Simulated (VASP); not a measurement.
Wanted: the native input for a VASP 6.6.1 run.

```yaml
Task: band structure
Functional: PBE
Dispersion: D3(BJ)
Potentials_or_basis: VASP PAW PBE potentials, release 64 (W_sv, S, Se)
Cutoff: 520 eV
k_mesh: 12 × 12 × 1
Occupations: gaussian, width 0.03 eV
Spin: spin-orbit coupling, no magnetisation
Dipole_correction: yes
Further_INCAR_settings: ALGO = Normal; EDIFF = 1e-07; NBANDS = 41
```

The structure of WSeS lies in POSCAR:

```
WSeS                                    
1.0
    3.2228392444      0.0000000000      0.0000000000
   -1.6114196222      2.7910606601      0.0000000000
    0.0000000000      0.0000000000     21.3211447300
  W               S               Se            
     1     1     1
Direct
     0.0000000000000000    0.0000000000000000    0.5027952916379235
     0.3333333300000021    0.6666666699999979    0.5751123372098235
     0.3333333300000021    0.6666666699999979    0.4220923711522531
```

The cell was built by a generator and needn't be a form met in nature.

One way to write it, as run:

INCAR

```
SYSTEM = WSeS
PREC = Accurate
ENCUT = 520
EDIFF = 1E-7
ISMEAR = 0
SIGMA = 0.03
LREAL = .False.
LASPH = .True.
NELM = 80
ALGO = Normal
ISIF = 2
LWAVE = .False.
LCHARG = .False.
MAGMOM = 0 0 0 0 0 0 0 0 0
LORBIT = 11
LSORBIT = .True.
GGA_COMPAT = .False.
LMAXMIX = 4
LDIPOL = .True.
IDIPOL = 3
DIPOL = 0.5 0.5 0.500
GGA = PE
IVDW = 12
NBANDS = 41
LVHAR = .True.
LVACPOTAV = .True.
```

KPOINTS

```
Automatic mesh
0
Gamma
  12 12 1
  0 0 0
```

KPOINTS_OPT

```
explicit points
67
Reciprocal
 0.0000000000  0.0000000000  0.0000000000 1
 0.0357142900  0.0000000000  0.0000000000 1
 0.0714285700  0.0000000000  0.0000000000 1
 0.1071428600  0.0000000000  0.0000000000 1
 0.1428571400  0.0000000000  0.0000000000 1
 0.1785714300  0.0000000000  0.0000000000 1
 0.2142857100  0.0000000000  0.0000000000 1
 0.2500000000  0.0000000000  0.0000000000 1
 0.2857142900  0.0000000000  0.0000000000 1
 0.3214285700  0.0000000000  0.0000000000 1
 0.3571428600  0.0000000000  0.0000000000 1
 0.3928571400  0.0000000000  0.0000000000 1
 0.4285714300  0.0000000000  0.0000000000 1
 0.4642857100  0.0000000000  0.0000000000 1
 0.5000000000  0.0000000000  0.0000000000 1
 0.4791666700  0.0416666700  0.0000000000 1
 0.4583333300  0.0833333300  0.0000000000 1
 0.4375000000  0.1250000000  0.0000000000 1
 0.4166666700  0.1666666700  0.0000000000 1
 0.3958333300  0.2083333300  0.0000000000 1
 0.3750000000  0.2500000000  0.0000000000 1
 0.3541666700  0.2916666700  0.0000000000 1
 0.3333333300  0.3333333300  0.0000000000 1
 0.3137254900  0.3137254900  0.0000000000 1
 0.2941176500  0.2941176500  0.0000000000 1
 0.2745098000  0.2745098000  0.0000000000 1
 0.2549019600  0.2549019600  0.0000000000 1
 0.2352941200  0.2352941200  0.0000000000 1
 0.2156862700  0.2156862700  0.0000000000 1
 0.1960784300  0.1960784300  0.0000000000 1
 0.1764705900  0.1764705900  0.0000000000 1
 0.1568627500  0.1568627500  0.0000000000 1
 0.1372549000  0.1372549000  0.0000000000 1
 0.1176470600  0.1176470600  0.0000000000 1
 0.0980392200  0.0980392200  0.0000000000 1
 0.0784313700  0.0784313700  0.0000000000 1
 0.0588235300  0.0588235300  0.0000000000 1
 0.0392156900  0.0392156900  0.0000000000 1
 0.0196078400  0.0196078400  0.0000000000 1
 0.0000000000  0.0000000000  0.0000000000 1
 0.0000000000  0.0000000000  0.0000000000 1
 0.0067562500 -0.0033781300  0.0000000000 1
-0.0067562500  0.0033781300  0.0000000000 1
 0.0197057400 -0.0098528700  0.0000000000 1
-0.0197057400  0.0098528700  0.0000000000 1
 0.0000000000  0.0058510900  0.0000000000 1
 0.0000000000 -0.0058510900  0.0000000000 1
 0.0000000000  0.0170656700  0.0000000000 1
 0.0000000000 -0.0170656700  0.0000000000 1
 0.5000000000  0.0000000000  0.0000000000 1
 0.5067562500 -0.0033781300  0.0000000000 1
 0.4932437500  0.0033781300  0.0000000000 1
 0.5197057400 -0.0098528700  0.0000000000 1
 0.4802942600  0.0098528700  0.0000000000 1
 0.5000000000  0.0058510900  0.0000000000 1
 0.5000000000 -0.0058510900  0.0000000000 1
 0.5000000000  0.0170656700  0.0000000000 1
 0.5000000000 -0.0170656700  0.0000000000 1
 0.3333333300  0.3333333300  0.0000000000 1
 0.3400895800  0.3299552000  0.0000000000 1
 0.3265770800  0.3367114600  0.0000000000 1
 0.3530390700  0.3234804600  0.0000000000 1
 0.3136275900  0.3431862000  0.0000000000 1
 0.3333333300  0.3391844200  0.0000000000 1
 0.3333333300  0.3274822400  0.0000000000 1
 0.3333333300  0.3503990000  0.0000000000 1
 0.3333333300  0.3162676600  0.0000000000 1
```

Potentials or basis: VASP PAW PBE potentials, release 64 (W_sv, S, Se).

Command:

```sh
$ cat potpaw_PBE.64/W_sv/POTCAR potpaw_PBE.64/S/POTCAR potpaw_PBE.64/Se/POTCAR > POTCAR
$ mpirun -np 1 vasp_ncl > vasp.out
```

Results of the run:

* Largest force: 0.032 eV/Å
* Valence electrons inside the program's atomic spheres: W 12.00; S 3.71; Se 3.90
* Dispersion energy per atom: -0.324 eV
* Work function of the upper face: 5.34 eV
* Work function of the lower face: 4.63 eV

It took 12 min on 1 thread of Intel(R) Xeon(R) 6975P-C (Granite Rapids), with other jobs on the host, peak memory 0.92 GiB.
